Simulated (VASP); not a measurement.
VASP runs on WSe$_{2}$ share one base input (PBE GGA, plane waves, VASP's PBE PAW potentials (set 64)) and change the settings named in each case.

**POSCAR**
```
WSe2
3.2744470
  1.0000000000   0.0000000000   0.0000000000
 -0.4999998473   0.8660256220   0.0000000000
  0.0000000000   0.0000000000   6.7776329866
W Se
2 4
Cartesian
  0.5000005509   0.2886749187   4.4376348651
 -0.0000003982   0.5773507034   2.3399981215
 -0.0000003982   0.5773507034   4.9452592429
  0.5000005509   0.2886749187   1.8323737437
  0.5000005509   0.2886749187   2.8476224993
 -0.0000003982   0.5773507034   3.9300104873
```

**INCAR**
```
# general
SYSTEM  = WSe2
PREC    = Accurate
ENCUT   = 300
LREAL   = .FALSE.   # projection in real space or not
LASPH   = .TRUE.   # aspherical one-centre terms

# electronic loop
EDIFF   = 1E-6   # SCF stop (eV)
NELM    = 100   # most electronic steps
ALGO    = Normal   # blocked Davidson
LMAXMIX = 6

# smearing
ISMEAR  = 1   # Methfessel-Paxton
SIGMA   = 0.2   # width (eV)

# functional
GGA     = PE   # PBE

# ions
ISIF    = 2   # forces and stress, cell fixed

# output
LWAVE   = .FALSE.
LCHARG  = .FALSE.

# other
LDIPOL  = .TRUE.
IDIPOL  = 3
DIPOL   = 0.5 0.5 0.5
```

**KPOINTS**
```
Automatic mesh
0
Gamma
9 9 1
0 0 0
```

POTCAR, in this order: W_sv Se (PBE.64 set). Program: vasp_std.

```tsv
change	E (eV/atom)	largest force (eV/Å)	−TS (eV)
base run	-7.1921	0.647	0.0020
NBANDS = 42	-7.1921	0.647	0.0020
SIGMA = 0.8	-7.1907	0.631	0.1855
LDAU = .TRUE., LDAUJ = 0 0, LDAUL = 2 -1, LDAUTYPE = 2, LDAUU = 5.0 0	-5.3277	1.101	0.0014
GGA_COMPAT = .FALSE., LNONCOLLINEAR = .TRUE., LSORBIT = .TRUE., MAGMOM = 0.0 0.0 0.0 0.0 0.0 0.0 0.0 0.0 0.0 0.0 0.0 0.0 0.0 0.0 0.0 0.0 0.0 0.0, program vasp_ncl	-7.4632	0.675	0.0004
DIPOL removed, IDIPOL removed, LDIPOL removed	-7.1921	0.647	0.0020
KPOINTS 1×1×1 Γ-centred mesh	-3.9785	2.379	0.0116
```
 Energies of different potentials or functionals have different zeros. At this cut-off the stress carries a Pulay error, which pulls relaxed volumes low. The cell holds a wide vacuum, so values per volume refer to the whole cell.

The cell is a sheet with vacuum, built from a database entry that may be metastable or hypothetical.
